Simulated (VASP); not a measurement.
These are PBEsol GGA, VASP's PBE PAW potentials (set 64) (plane waves; VASP 6.6.1) values and carry that method's errors.

VASP ran on this input.

File KPOINTS:
```
Automatic mesh
0
Gamma
6 6 4
0 0 0
```

### INCAR
```
! general
SYSTEM   =  ZnSe
PREC     =  Accurate
ENCUT    =  400
LREAL    =  .FALSE.
LASPH    =  .TRUE.

! electronic loop
EDIFF    =  1E-6
NELM     =  100
ALGO     =  Normal
LMAXMIX  =  4

! smearing
ISMEAR   =  0
SIGMA    =  0.05

! functional
GGA      =  PS

! ions
ISIF     =  2

! output
LWAVE    =  .TRUE.
LCHARG   =  .FALSE.
LORBIT   =  11
```

POSCAR:
```
ZnSe
1.0
  4.1070803800   0.0000000000   0.0000000000
  0.0000000000   4.1070803800   0.0000000000
  0.0000000000   0.0000000000   5.4371394961
Zn Se
2 2
Cart
  0.0000000000   0.0000000000   5.4371394961
  2.0535401900   2.0535401900   2.7185697481
  2.0535401900   4.1070803800   1.3592848740
  4.1070803800   2.0535401900   4.0778546221
```

**KPOINTS_OPT**
```
k-points along high-symmetry lines
15
Line-mode
Reciprocal
  0.000000   0.000000   0.000000 ! GAMMA
  0.500000   0.500000   0.000000 ! S

  0.000000   0.000000   0.000000 ! GAMMA
  0.000000   0.000000   0.500000 ! Z

  0.000000   0.000000   0.000000 ! GAMMA
  0.500000   0.000000   0.000000 ! X

  0.000000   0.000000   0.000000 ! GAMMA
  0.000000   0.500000   0.000000 ! Y

  0.000000   0.000000   0.000000 ! GAMMA
  0.500000   0.000000   0.500000 ! U

  0.000000   0.000000   0.000000 ! GAMMA
  0.000000   0.500000   0.500000 ! T

  0.500000   0.500000   0.000000 ! S
  0.500000   0.500000   0.500000 ! R

  0.000000   0.000000   0.500000 ! Z
  0.500000   0.500000   0.500000 ! R
```

POTCAR, in this order: Zn Se (PBE.64 set). Program: vasp_std.

Output of the run:

### OSZICAR
```
       N       E                     dE             d eps       ncg     rms          rms(c)
DAV:   1     0.199229104264E+03    0.19923E+03   -0.14842E+04  1320   0.155E+03
DAV:   2     0.239718120499E+01   -0.19683E+03   -0.19252E+03  1416   0.321E+02
DAV:   3    -0.138636177511E+02   -0.16261E+02   -0.16204E+02  1584   0.988E+01
DAV:   4    -0.141151502408E+02   -0.25153E+00   -0.25139E+00  1470   0.128E+01
DAV:   5    -0.141173005947E+02   -0.21504E-02   -0.21502E-02  1584   0.112E+00    0.678E+00
DAV:   6    -0.135164874164E+02    0.60081E+00   -0.17718E+00  1728   0.389E+01    0.522E+00
DAV:   7    -0.135100600203E+02    0.64274E-02   -0.97484E-01  1362   0.630E+00    0.215E+00
DAV:   8    -0.135052061499E+02    0.48539E-02   -0.26884E-02  1712   0.259E+00    0.695E-01
DAV:   9    -0.135044219364E+02    0.78421E-03   -0.66546E-03  1586   0.164E+00    0.107E-01
DAV:  10    -0.135044589091E+02   -0.36973E-04   -0.60309E-04  1500   0.350E-01    0.610E-02
DAV:  11    -0.135045258409E+02   -0.66932E-04   -0.18633E-04  1606   0.133E-01    0.132E-02
DAV:  12    -0.135045227032E+02    0.31377E-05   -0.63305E-05  1792   0.149E-01    0.443E-03
DAV:  13    -0.135045235162E+02   -0.81308E-06   -0.67203E-06  1448   0.321E-02
   1 F= -.13504524E+02 E0= -.13504524E+02  d E =-.958922E-12
       N       E                     dE             ncg
       N       E                     dE             ncg
       N       E                     dE             ncg
       N       E                     dE             ncg
```

**OUTCAR**
```
------------------------ aborting loop because EDIFF is reached ----------------------------------------
  FORCE on cell =-STRESS in cart. coord.  units (eV):
  Direction    XX          YY          ZZ          XY          YZ          ZX
  --------------------------------------------------------------------------------------
  Total       -1.3581539     -1.3581539     -0.1590079      0.0000000      0.0000000     -0.0000000
  in kB      -23.7258993    -23.7258993     -2.7777450      0.0000000      0.0000000     -0.0000000
  external PRESSURE =     -16.7431812 kB  Pullay stress =       0.0000000 kB
  volume of cell :       91.71
      direct lattice vectors                 reciprocal lattice vectors
     4.107080380  0.000000000  0.000000000     0.243481965  0.000000000  0.000000000
     0.000000000  4.107080380  0.000000000     0.000000000  0.243481965  0.000000000
     0.000000000  0.000000000  5.437139496     0.000000000  0.000000000  0.183920240
  FREE ENERGIE OF THE ION-ELECTRON SYSTEM (eV)
  ---------------------------------------------------
  free  energy   TOTEN  =       -13.5045235162 eV

  energy  without entropy=      -13.5045235162  energy(sigma->0) =      -13.50452352

 total charge

# of ion       s       p       d       tot
------------------------------------------
    1        0.536   0.442   9.782  10.760
    2        0.536   0.442   9.782  10.760
    3        1.439   2.405   0.030   3.874
    4        1.439   2.405   0.030   3.874
--------------------------------------------------
tot          3.948   5.695  19.624  29.267
```
(Selected blocks of OUTCAR.)

OUTCAR:
```
 val. band max:        1.5610014286   @ k =   0.0000   0.0000   0.0000

 cond. band min:       2.5458314597   @ k =   0.0000   0.0000   0.0000


 Fermi energy:         1.7797196064

 k-point     1 :       0.0000    0.0000    0.0000
  band No.  band energies     occupation
      1     -11.8055      2.00000
      2     -10.6897      2.00000
      3      -5.1061      2.00000
      4      -5.1061      2.00000
      5      -5.0795      2.00000
      6      -5.0763      2.00000
      7      -4.8574      2.00000
      8      -4.8574      2.00000
      9      -4.7433      2.00000
     10      -4.7318      2.00000
     11      -4.6823      2.00000
     12      -4.5119      2.00000
     13      -3.0690      2.00000
     14      -0.9800      2.00000
     15      -0.9800      2.00000
     16       1.3493      2.00000
     17       1.3493      2.00000
     18       1.5610      2.00000
     19       2.5458      0.00000
     20       4.1090      0.00000
     21       4.3867      0.00000
     22       7.1682      0.00000

 k-point     2 :       0.1667    0.0000    0.0000
  band No.  band energies     occupation
      1     -11.6912      2.00000
      2     -10.7056      2.00000
      3      -5.0993      2.00000
      4      -5.0914      2.00000
      5      -5.0555      2.00000
      6      -5.0370      2.00000
      7      -4.8789      2.00000
      8      -4.8509      2.00000
      9      -4.7478      2.00000
     10      -4.7322      2.00000
     11      -4.6960      2.00000
     12      -4.4688      2.00000
     13      -3.0929      2.00000
     14      -1.4381      2.00000
     15      -0.7989      2.00000
     16      -0.0138      2.00000
     17       1.1359      2.00000
     18       1.2412      2.00000
     19       3.7492      0.00000
     20       4.3990      0.00000
     21       5.4670      0.00000
     22       7.0140      0.00000

 k-point     3 :       0.3333    0.0000    0.0000
  band No.  band energies     occupation
      1     -11.3940      2.00000
...
```

The compound is ZnSe in the zinc blende structure. This cell is a film held at an in-plane strain of +3 % and +3 %.
